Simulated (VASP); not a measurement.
Relaxed, unreconstructed slabs of NbN (rock salt). Computed with PBEsol GGA, VASP's PBE PAW potentials (set 64) (plane waves; VASP 6.6.1).

Slab and bulk use different k-meshes, so the surface energy is good to a few per cent at best.

Task: Order the faces (100) [12 atoms], (110) [12 atoms] by surface energy, lowest first.

Result: (100) [12 atoms] (1.08 J/m²), (110) [12 atoms] (2.34 J/m²)

Task: And what are their work functions?

Result: (100) [12 atoms] 3.33 eV, (110) [12 atoms] 3.79 eV.

Runs of the series that failed, ran out of time, didn't relax or are held back are left out, and each face is given by its thickest slab.

The cell is a thin slab with vacuum, built from NbN (rock salt, the cubic δ form, which competes with hexagonal ones).
